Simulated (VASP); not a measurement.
# Li3Pd (Pm-3m) in VASP: a series of runs

Li3Pd is run at these levels: PBE; tasks: single point, relaxation of cell and atoms.

Everything below comes from runs of VASP 6.6.1. Logs are shortened: lines on timing, memory, paths and dates and some standing lists are left out, and cuts for length are marked.

## (1) The cell of the first run

Symmetry: Pm-3m, No. 221, cubic system. Conventional cell: a = 3.583 Å, b = 3.583 Å, c = 3.583 Å, α = 90.00°, β = 90.00°, γ = 90.00°. Within 3.3 Å of Pd (site symmetry m-3m) lie 12 Li at 2.53 Å. Li (site symmetry 4/mmm) has 4 Pd at 2.53 Å and 8 Li at 2.53 Å within 3.3 Å.

## (2) Single point, PBE

The input, INCAR:

```
PREC     = Accurate       # precision mode
ENCUT    = 750            # plane-wave cutoff, eV
EDIFF    = 1E-6           # SCF threshold, eV
ISMEAR   = -1             # smearing method
SIGMA    = 0.1            # smearing width, eV
LREAL    = False          # projectors in reciprocal space
LASPH    = True           # aspherical terms in the spheres
NELM     = 120            # most SCF steps
ALGO     = Normal         # electronic algorithm
ISIF     = 2              # what is computed and relaxed
LWAVE    = False          # write WAVECAR
LCHARG   = True           # write CHGCAR
GGA      = PE             # functional
LELF     = True           # ELF
LVHAR    = True         
NBANDS   = 18             # bands
GGA_COMPAT= False
```

The input, KPOINTS:

```
Automatic mesh
0
Gamma
  6 6 6
```

The input, POSCAR:

```
Li3Pd
1.0
    3.5832808512      0.0000000000      0.0000000000
    0.0000000000      3.5832808512      0.0000000000
    0.0000000000      0.0000000000      3.5832808512
Pd Li
1 3
Direct
    0.0000000000      0.0000000000      0.0000000000
    0.0000000000      0.5000000000      0.5000000000
    0.5000000000      0.0000000000      0.5000000000
    0.5000000000      0.5000000000      0.0000000000
```

Potentials or basis: VASP PAW PBE potentials, release 64 (Pd, Li_sv).

The run is started by

```bash
$ cat potpaw_PBE.64/Pd/POTCAR potpaw_PBE.64/Li_sv/POTCAR > POTCAR
$ mpirun -np 1 vasp_std > vasp.out
```

OUTCAR:

```text
PREC = Accurate
   ENCUT = 750
   EDIFF = 1E-6
   ISMEAR = -1
   LREAL = False
   LASPH = True
   NELM = 120
   ISIF = 2
   GGA = PE

 ion  position               nearest neighbor table
   1  0.000  0.000  0.000-   2 2.53   3 2.53   4 2.53   2 2.53   3 2.53   2 2.53   4 2.53   2 2.53
                             3 2.53   4 2.53   3 2.53   4 2.53
   2  0.000  0.500  0.500-   1 2.53   3 2.53   4 2.53   1 2.53   4 2.53   1 2.53   3 2.53   1 2.53
                             3 2.53   4 2.53   4 2.53   3 2.53
   3  0.500  0.000  0.500-   1 2.53   2 2.53   4 2.53   1 2.53   4 2.53   2 2.53   4 2.53   4 2.53
                             1 2.53   2 2.53   1 2.53   2 2.53
   4  0.500  0.500  0.000-   1 2.53   2 2.53   3 2.53   2 2.53   3 2.53   1 2.53   3 2.53   3 2.53
                             1 2.53   2 2.53   2 2.53   1 2.53

  LATTYP: Found a simple cubic cell.
 ALAT       =     3.5832808512

  Lattice vectors:

 A1 = (   3.5832808512,   0.0000000000,   0.0000000000)
 A2 = (   0.0000000000,   3.5832808512,   0.0000000000)
 A3 = (   0.0000000000,   0.0000000000,   3.5832808512)

Analysis of symmetry for initial positions (statically):
=====================================================================
 Subroutine PRICEL returns:
 Original cell was already a primitive cell.

 Routine SETGRP: Setting up the symmetry group for a
 simple cubic supercell.

 Subroutine GETGRP returns: Found 48 space group operations
 (whereof 48 operations were pure point group operations)
 out of a pool of 48 trial point group operations.

The static configuration has the point symmetry O_h .

Analysis of symmetry for dynamics (positions and initial velocities):
=====================================================================
 Subroutine PRICEL returns:
 Original cell was already a primitive cell.

 Routine SETGRP: Setting up the symmetry group for a
 simple cubic supercell.

 Subroutine GETGRP returns: Found 48 space group operations
 (whereof 48 operations were pure point group operations)
 out of a pool of 48 trial point group operations.

The dynamic configuration has the point symmetry O_h .

 Subroutine INISYM returns: Found 48 space group operations
 (whereof 48 operations are pure point group operations),
 and found     1 'primitive' translations

----------------------------------------------------------------------------------------

                                     Primitive cell

  volume of cell :      46.0090

  direct lattice vectors                    reciprocal lattice vectors
[... 86 lines left out ...]
   EDIFF  = 0.1E-05   stopping-criterion for ELM
   LREAL  =      F    real-space projection
   EDIFFG = 0.1E-04   stopping-criterion for IOM
   NSW    =      0    number of steps for IOM
   IBRION =     -1    ionic relax: 0-MD 1-quasi-New 2-CG
   NFREE  =      0    steps in history (QN), initial steepest desc. (CG)
   ISIF   =      2    stress and relaxation
   ISYM   =      2    0-nonsym 1-usesym 2-fastsym
   POTIM  = 0.5000    time-step for ionic-motion
   TEBEG  =    0.0;   TEEND  =   0.0 temperature during run
   PSTRESS=    0.0 pullay stress
   NELECT =      19.0000    total number of electrons
   NUPDOWN=      -1.0000    fix difference up-down
   EMIN   =  10.00;   EMAX   =-10.00  energy-range for DOS
   EFERMI =   0.00;   METHOD = LEGACY
   ISMEAR =    -1;   SIGMA  =   0.10  broadening in eV -4-tet -1-fermi 0-gaus
   EFERMI_NEDOS =   21; number of points for ismear=-14 and -15
   IALGO  =     38    algorithm
   IMIX   =      4    mixing-type and parameters
     AMIX     =   0.40;   BMIX     =  1.00
     AMIX_MAG =   1.60;   BMIX_MAG =  1.00
  volume/ion in A,a.u.               =      11.50        77.62
  Fermi-wavevector in a.u.,A,eV,Ry     =   1.219116  2.303796 20.221589  1.486245
  Thomas-Fermi vector in A             =   2.354380
   LORBIT       =      0    0 simple, 1 ext, 2 COOP (PROOUT), +10 PAW based schemes
   GGA     = PE    functional components
   LHFCALC =     F    Hartree Fock is set to
   AEXX    =    0.0000 exact exchange contribution
   IVDW    =     0    specifies the selected vdW correction
   LEPSILON=     F    determine dielectric tensor
   LRPA    =     F    only Hartree local field effects (RPA)
 non-spin polarized calculation
  energy-cutoff  :      750.00
  volume of cell :       46.01
 maximum number of plane-waves:      2176
   NGX = 17   NGY = 17   NGZ = 17

 number of electron      18.9999982 magnetization

 Free energy of the ion-electron system (eV)
  ---------------------------------------------------
  ext. energy  EPLUGINS =         0.00000000
  ---------------------------------------------------
  free energy    TOTEN  =       -11.55320598 eV

  energy without entropy =      -11.50018181  energy(sigma->0) =      -11.52669389

 E-fermi :   5.3237     XC(G=0): -10.2125

 val. band max:        5.3206337200   @ k =   0.5000   0.5000   0.3333
 cond. band min:       5.4458027664   @ k =   0.5000   0.5000   0.3333
 fundamental gap:      0.1251690464
 Fermi energy:         5.3237406648

 k-point     1 :       0.0000    0.0000    0.0000
  band No.  band energies     occupation
      1     -40.2280      2.00000
      2     -40.0851      2.00000
      3     -40.0851      2.00000
      4       0.0939      2.00000
      5       1.9347      2.00000
      6       1.9347      2.00000
[... 397 lines left out ...]
      5       2.1102      2.00000
      6       2.1102      2.00000
[... 10 lines left out ...]
     17      23.1453      0.00000
     18      23.1453      0.00000

------------------------ aborting loop because EDIFF is reached ----------------------------------------

  FORCE on cell =-STRESS in cart. coord.  units (eV):
  Direction    XX          YY          ZZ          XY          YZ          ZX
  --------------------------------------------------------------------------------------
  -------------------------------------------------------------------------------------
  Total        4.2374186      4.2374186      4.2374186     -0.0000000      0.0000000     -0.0000000
  in kB      147.5602582    147.5602582    147.5602582     -0.0000000      0.0000000     -0.0000000
  external PRESSURE =     147.5602582 kB  Pullay stress =       0.0000000 kB

 VOLUME and BASIS-vectors are now :
 -----------------------------------------------------------------------------
  energy-cutoff  :      750.00
  volume of cell :       46.01
      direct lattice vectors                 reciprocal lattice vectors
     3.583280851  0.000000000  0.000000000     0.279073855  0.000000000  0.000000000
     0.000000000  3.583280851  0.000000000     0.000000000  0.279073855  0.000000000
     0.000000000  0.000000000  3.583280851     0.000000000  0.000000000  0.279073855

 POSITION                                       TOTAL-FORCE (eV/Angst)
 -----------------------------------------------------------------------------------
      0.00000      0.00000      0.00000         0.000000      0.000000      0.000000
      0.00000      1.79164      1.79164         0.000000      0.000000      0.000000
      1.79164      0.00000      1.79164         0.000000      0.000000      0.000000
      1.79164      1.79164      0.00000         0.000000      0.000000      0.000000
 -----------------------------------------------------------------------------------
    total drift:                                0.000000     -0.000000     -0.000000

  FREE ENERGIE OF THE ION-ELECTRON SYSTEM (eV)
  ---------------------------------------------------
  free  energy   TOTEN  =       -11.5532059753 eV

  energy  without entropy=      -11.5001818115  energy(sigma->0) =      -11.52669389
```

OSZICAR:

```text
N       E                     dE             d eps       ncg     rms          rms(c)
DAV:   1     0.121582566514E+03    0.12158E+03   -0.97587E+03   720   0.137E+03
DAV:   2     0.601898788202E+00   -0.12098E+03   -0.11274E+03   816   0.310E+02
DAV:   3    -0.117307062321E+02   -0.12333E+02   -0.12103E+02  1306   0.627E+01
DAV:   4    -0.120301746254E+02   -0.29947E+00   -0.29690E+00   892   0.132E+01
DAV:   5    -0.120397871904E+02   -0.96126E-02   -0.96094E-02  1074   0.180E+00    0.605E+00
DAV:   6    -0.117792211595E+02    0.26057E+00   -0.34121E+00   796   0.133E+01    0.239E+00
DAV:   7    -0.115633409954E+02    0.21588E+00   -0.43560E-01   800   0.575E+00    0.901E-01
DAV:   8    -0.115552755325E+02    0.80655E-02   -0.44949E-02   994   0.103E+00    0.491E-01
DAV:   9    -0.115529910204E+02    0.22845E-02   -0.13415E-02   896   0.909E-01    0.130E-01
DAV:  10    -0.115532462271E+02   -0.25521E-03   -0.67390E-04   864   0.212E-01    0.389E-02
DAV:  11    -0.115532069467E+02    0.39280E-04   -0.12040E-04   948   0.993E-02    0.466E-03
DAV:  12    -0.115532059753E+02    0.97145E-06   -0.39105E-06   950   0.136E-02
   1 F= -.11553206E+02 E0= -.11526694E+02  d E =-.530242E-01
```

stdout:

```text
POSCAR found type information on POSCAR PdLi
 POSCAR found :  2 types and       4 ions
 scaLAPACK will be used
 LDA part: xc-table for (Slater+PW92), standard interpolation
 POSCAR, INCAR and KPOINTS ok, starting setup
 FFT: planning ... GRIDC
 FFT: planning ... GRID_SOFT
 FFT: planning ... GRID
 WAVECAR not read
 entering main loop
```

It took 30 s on 1 thread of Intel Xeon 8481C, shared host; peak memory 0.18 GiB.

Results:

| Property | Result |
| --- | --- |
| Free energy | -11.5532 eV |
| Pressure | 14.8 GPa |
| Band gap on the k mesh | zero (an odd number of electrons rules out a gap without spin polarisation) |

Caveat: the cell stands under pressure.

(Continued in part 2 of 2.)

The gap in the log of VASP goes by the Fermi energy; the results here count the filled bands.